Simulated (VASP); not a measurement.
Computed with LDA (Ceperley-Alder, Perdew-Zunger), VASP's LDA PAW potentials (set 64) (plane waves; VASP).

VASP input:

INCAR:
```
SYSTEM = ZrSe2
PREC = Accurate
ENCUT = 300
EDIFF = 1E-6
NELM = 100
ALGO = Normal
LREAL = .FALSE.
LASPH = .TRUE.
ISMEAR = 0
SIGMA = 0.136
LMAXMIX = 4
LWAVE = .FALSE.
LCHARG = .FALSE.
ISIF = 2
```

File KPOINTS:
```
Regular mesh
0
G
7 7 1
```

**POSCAR**
```
ZrSe2
1
    3.7367330000     0.0000000000     0.0000000000
   -1.8683670000     3.2361060000     0.0000000000
    0.0000000000     0.0000000000    17.0998700000
Zr Se
1 2
Direct
  0.0000000000   0.0000000000   0.5000000000
  0.3333330000   0.6666670000   0.5906400000
  0.6666670000   0.3333330000   0.4093600000
```

POTCAR, in this order: Zr_sv Se (LDA.64 set). Program: vasp_std.

Output

### OUTCAR
```
 ion  position               nearest neighbor table
   1  0.000  0.000  0.500-   2 2.66   3 2.66   3 2.66   2 2.66   3 2.66   2 2.66
   2  0.333  0.667  0.591-   1 2.66   1 2.66   1 2.66
   3  0.667  0.333  0.409-   1 2.66   1 2.66   1 2.66
  LATTYP: Found a hexagonal cell.
 ALAT       =     3.7367330000
 C/A-ratio  =     4.5761551601
 Subroutine PRICEL returns:
 Original cell was already a primitive cell.
 Subroutine GETGRP returns: Found 12 space group operations
The static configuration has the point symmetry D_3d.
The dynamic configuration has the point symmetry D_3d.
 Subroutine INISYM returns: Found 12 space group operations
 Subroutine IBZKPT returns following result:
 Found      8 irreducible k-points:

 Following reciprocal coordinates:
            Coordinates               Weight
  0.000000  0.000000  0.000000      1.000000
  0.142857 -0.000000  0.000000      6.000000
  0.285714 -0.000000  0.000000      6.000000
  0.428571 -0.000000  0.000000      6.000000
  0.142857  0.142857  0.000000      6.000000
  0.285714  0.142857  0.000000     12.000000
  0.428571  0.142857  0.000000      6.000000
...
```

### OSZICAR
```
       N       E                     dE             d eps       ncg     rms          rms(c)
DAV:   1     0.120298440243E+03    0.12030E+03   -0.89926E+03   336   0.780E+02
DAV:   2    -0.102816677113E+02   -0.13058E+03   -0.12929E+03   328   0.213E+02
DAV:   3    -0.228869146459E+02   -0.12605E+02   -0.12526E+02   512   0.570E+01
DAV:   4    -0.230607742002E+02   -0.17386E+00   -0.17383E+00   328   0.753E+00
DAV:   5    -0.230703399009E+02   -0.95657E-02   -0.95651E-02   464   0.117E+00    0.148E+01
DAV:   6    -0.215722781635E+02    0.14981E+01   -0.68023E+00   296   0.138E+01    0.614E+00
DAV:   7    -0.214684804933E+02    0.10380E+00   -0.55708E-01   328   0.429E+00    0.213E+00
DAV:   8    -0.214606879464E+02    0.77925E-02   -0.74307E-02   376   0.149E+00    0.470E-01
DAV:   9    -0.214588135490E+02    0.18744E-02   -0.64256E-03   360   0.636E-01    0.180E-01
DAV:  10    -0.214584962061E+02    0.31734E-03   -0.13620E-03   384   0.233E-01    0.818E-02
DAV:  11    -0.214586239596E+02   -0.12775E-03   -0.60882E-05   328   0.564E-02    0.269E-02
DAV:  12    -0.214588748437E+02   -0.25088E-03   -0.46709E-04   304   0.823E-02    0.209E-02
DAV:  13    -0.214591146821E+02   -0.23984E-03   -0.50263E-05   336   0.304E-02    0.160E-02
DAV:  14    -0.214591784575E+02   -0.63775E-04   -0.31300E-05   328   0.175E-02    0.109E-02
DAV:  15    -0.214592821024E+02   -0.10364E-03   -0.26384E-05   344   0.169E-02    0.676E-03
DAV:  16    -0.214593516774E+02   -0.69575E-04   -0.53879E-06   304   0.799E-03    0.633E-03
DAV:  17    -0.214593837506E+02   -0.32073E-04   -0.13515E-06   280   0.411E-03    0.153E-03
DAV:  18    -0.214594099171E+02   -0.26166E-04   -0.24071E-06   256   0.452E-03    0.145E-03
DAV:  19    -0.214594147961E+02   -0.48790E-05   -0.30069E-07   280   0.168E-03    0.945E-04
DAV:  20    -0.214594163353E+02   -0.15392E-05   -0.10661E-07   232   0.120E-03    0.239E-04
DAV:  21    -0.214594165834E+02   -0.24814E-06   -0.13734E-08   240   0.488E-04
   1 F= -.21459417E+02 E0= -.21458845E+02  d E =-.114265E-02
```

File OUTCAR:
```
------------------------ aborting loop because EDIFF is reached ----------------------------------------
  FORCE on cell =-STRESS in cart. coord.  units (eV):
  Direction    XX          YY          ZZ          XY          YZ          ZX
  --------------------------------------------------------------------------------------
  Total       -0.2647856     -0.2647856      0.1866183      0.0000000      0.0000000     -0.0000000
  in kB       -2.0516218     -2.0516222      1.4459628      0.0000003      0.0000000     -0.0000000
  external PRESSURE =      -0.8857604 kB  Pullay stress =       0.0000000 kB
  volume of cell :      206.78
      direct lattice vectors                 reciprocal lattice vectors
     3.736733000  0.000000000  0.000000000     0.267613447  0.154506723  0.000000000
    -1.868367000  3.236106000  0.000000000     0.000000000  0.309013364  0.000000000
     0.000000000  0.000000000 17.099870000     0.000000000  0.000000000  0.058479977
  FREE ENERGIE OF THE ION-ELECTRON SYSTEM (eV)
  ---------------------------------------------------
  free  energy   TOTEN  =       -21.4594165834 eV

  energy  without entropy=      -21.4582739380  energy(sigma->0) =      -21.45884526
```
(Selected blocks of OUTCAR.)

File OUTCAR:
```
 val. band max:       -2.0397195942   @ k =   0.0000   0.0000   0.0000

 cond. band min:      -1.6336014648   @ k =   0.4286  -0.0000   0.0000


 Fermi energy:        -1.8580246456

 k-point     1 :       0.0000    0.0000    0.0000
  band No.  band energies     occupation
      1     -51.0866      2.00000
      2     -29.3357      2.00000
      3     -29.2012      2.00000
      4     -29.2012      2.00000
      5     -15.2138      2.00000
      6     -14.2245      2.00000
      7      -6.2970      2.00000
      8      -4.7282      2.00000
      9      -4.7282      2.00000
     10      -3.2842      2.00000
     11      -2.0397      1.94116
     12      -2.0397      1.94116
     13      -1.0275      0.00000
     14      -1.0275      0.00000
     15      -0.3616      0.00000
     16       2.4993      0.00000

 k-point     2 :       0.1429   -0.0000    0.0000
  band No.  band energies     occupation
      1     -51.0837      2.00000
      2     -29.3255      2.00000
      3     -29.2450      2.00000
      4     -29.2106      2.00000
      5     -15.0229      2.00000
      6     -14.2241      2.00000
      7      -6.0339      2.00000
      8      -5.2132      2.00000
      9      -4.6251      2.00000
     10      -3.4422      2.00000
     11      -2.8501      2.00000
     12      -2.6596      2.00000
     13      -0.9958      0.00000
     14      -0.3400      0.00000
     15       0.0414      0.00000
     16       1.7334      0.00000

 k-point     3 :       0.2857   -0.0000    0.0000
  band No.  band energies     occupation
      1     -51.0770      2.00000
      2     -29.3422      2.00000
      3     -29.3008      2.00000
      4     -29.2314      2.00000
      5     -14.5839      2.00000
      6     -14.1970      2.00000
      7      -5.8493      2.00000
      8      -5.4064      2.00000
      9      -4.9539      2.00000
     10      -4.5228      2.00000
     11      -3.1470      2.00000
     12      -2.9934      2.00000
     13      -1.3868      0.00000
...
```

At this cut-off the stress carries a Pulay error, which pulls relaxed volumes low. The cell holds a wide vacuum, so values per volume refer to the whole cell.

The cell is a sheet with vacuum, built from a generated structure.
